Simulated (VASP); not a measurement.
An input for the unnamed code (written as the equivalent of a VASP run, and not itself run):

Unnamed-code input:
```yaml
crystal:
  lattice:
    - [2.9531271, 0.0000000, 0.0000000]
    - [-1.4765635, 2.5574832, 0.0000000]
    - [0.0000000, 0.0000000, 2.8759097]
  atoms:
    - { symbol: Nb, position: [0.6666670, 0.3333330, 0.5000000] }
    - { symbol: N, position: [0.3333330, 0.6666670, 0.0000000] }
kpoints:
  mp_grid: { grid: [13, 13, 11] }
hamiltonian:
  xc: r2scan
  pseudopotentials: { kind: paw }
scf:
  occupations: { method: methfessel_paxton, width: 0.1 }
  max_iter: 100
relax:
  max_steps: 60
  f_tol: 0.01
  cell: {}
output: { forces: true, stress: true, eigenvalues: true }
```

Write the VASP files for the same calculation (r2SCAN).

One answer among several that fit: 
### POSCAR
```
NbN
1
    2.9531270601     0.0000000000     0.0000000000
   -1.4765635300     2.5574832495    -0.0000000000
   -0.0000000000     0.0000000000     2.8759096631
Nb N
1 1
Direct
  0.6666670000   0.3333330000   0.5000000000
  0.3333330000   0.6666670000   0.0000000000
```

**KPOINTS**
```
Regular mesh
0
gamma
  13 13 11
```

### INCAR
```
IBRION = 2
ENCUT = 520
ISMEAR = 1
LASPH = .True.   # aspherical one-centre terms
EDIFFG = -0.01
LWAVE = .False.
LCHARG = .False.
SIGMA = 0.1
ISIF = 3   # ions, shape and volume
LMIXTAU = .True.
NELM = 100   # most electronic steps
ALGO = Normal
EDIFF = 1E-6
LREAL = .False.
METAGGA = R2SCAN
PREC = Accurate
SYSTEM = NbN
NSW = 60
LMAXMIX = 4   # l cut-off of mixed one-centre charges
```

POTCAR, in this order: Nb_sv N (PBE.64 set). Program: vasp_std.

What does not carry over: each code has its own PAW files, so the cut-off isn't converted (ENCUT is set for VASP's; basis.ecutwfc is left out, and the unnamed code then takes the one that its files recommend); the unnamed code stops its SCF on the density residual and VASP on the energy change (EDIFF).

The structure comes from a computed database's NbN entry (P-6m2); how it stands against other phases isn't given here. It was relaxed first. The start is the result of an earlier pass.
